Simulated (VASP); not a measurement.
VASP runs on TiCo (CsCl type) share one base input (PBE GGA, plane waves, VASP's PBE PAW potentials (set 64)) and change the settings named in each case.

POSCAR:
```
TiCo
1
    3.0259830000     0.0000000000     0.0000000000
    0.0000000000     3.0685810000     0.0000000000
    0.0000000000     0.0000000000     3.0745450000
Ti Co
1 1
Direct
  0.0000000000   0.0000000000   0.0000000000
  0.5240180000   0.5000000000   0.5000000000
```

File KPOINTS:
```
Automatic
0
gamma
 11 11 11
0 0 0
```

### INCAR
```
SYSTEM = TiCo
PREC = Accurate; ENCUT = 400; LREAL = .FALSE.
LASPH = .TRUE.
EDIFF = 1E-6; NELM = 100; ALGO = Normal
LMAXMIX = 4
ISMEAR = 1; SIGMA = 0.1
GGA = PE
ISIF = 2
LWAVE = .FALSE.; LCHARG = .FALSE.
```

POTCAR, in this order: Ti_sv Co (PBE.64 set). Program: vasp_std.

| change | E(σ→0) (eV/atom) | largest force (eV/Å) | −TS (eV) |
|---|---|---|---|
| base run | -7.7616 | 0.205 | 0.0002 |
| ISMEAR = 0, NELECT = 20.5, SIGMA = 0.05 | -9.9783 | 0.215 | -0.0053 |
| ISMEAR = 0, NELECT = 20.9, SIGMA = 0.05 | -8.2099 | 0.206 | -0.0040 |
| ISMEAR = 0, NELECT = 20.98, SIGMA = 0.05 | -7.8514 | 0.205 | -0.0038 |
| ISMEAR = 0, NELECT = 21.02, SIGMA = 0.05 | -7.6715 | 0.205 | -0.0036 |
| ISMEAR = 0, NELECT = 21.1, SIGMA = 0.05 | … | 0.205 | … |
| ISMEAR = 0, NELECT = 21.5, SIGMA = 0.05 | -5.4737 | 0.194 | -0.0041 |

Question: Complete the blanks.

Answer: 
- ISMEAR = 0, NELECT = 21.1, SIGMA = 0.05, E(σ→0) (eV/atom): -7.3104
- ISMEAR = 0, NELECT = 21.1, SIGMA = 0.05, −TS (eV): -0.0032

Charged cells carry a uniform compensating background. Their total energies depend on the zero chosen for the average potential, so the change of energy with electron count is no measure of stability or of a physical electron affinity.

Left out are runs that ran out of time, are held back, or changed the cell or the kind of run, fixed moments of cells without a moment, rows past the twelfth, gaps on odd meshes, pressures of charged cells and columns that move by less than the noise.

The compound is TiCo in the CsCl type structure. The cell was not relaxed at this level, it is distorted from the ideal structure. The run is not spin-polarised, so no magnetic state was tried. The neutral cell has an odd number of electrons (21), which without spin polarisation forces a metal; the charged cells have fractional counts.
